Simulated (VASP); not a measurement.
The cell holds one PbO (litharge) monolayer, with vacuum along c. Ionisation potential and electron affinity count from the cell's own band edges, surface states included. HSE06 is taken at the same geometry.

Here is the system:

```
CELL_PARAMETERS angstrom
      4.04828     0.00000     0.00000
      0.00000     4.04828     0.00000
      0.00000     0.00000    20.43391
ATOMIC_POSITIONS crystal
  Pb 0.50000 0.00000 0.44132
  Pb 0.00000 0.50000 0.55868
  O  0.50000 0.50000 0.50000
  O  0.00000 0.00000 0.50000
```

These are PBE GGA, VASP's PBE PAW potentials (set 64) (plane waves; VASP 6.6.1) values and carry that method's errors. Numerical set-up: 500 eV cut-off, 12×12×1 Γ-centred mesh, Gaussian smearing of 0.050 eV, potentials Pb_d O.

Unless said otherwise, spin-orbit coupling is left out, though it shifts the bands of the heavy elements here. Plain PBE has no dispersion correction, so the energy to cut the layer from the bulk comes out far too low.

| Item | Value |
|---|---|
| energy to cut it from the bulk, per area | 3.1 meV/Å² |
| ionisation potential | 4.51 eV |
| electron affinity | 2.02 eV |
| ionisation potential (HSE06) | 5.17 eV |
| electron affinity (HSE06) | 1.76 eV |
| band gap (on the k-mesh) | 2.49 eV |
| HSE06 gap on the mesh | 3.41 eV |

The cell is a sheet with vacuum, built from PbO (litharge).
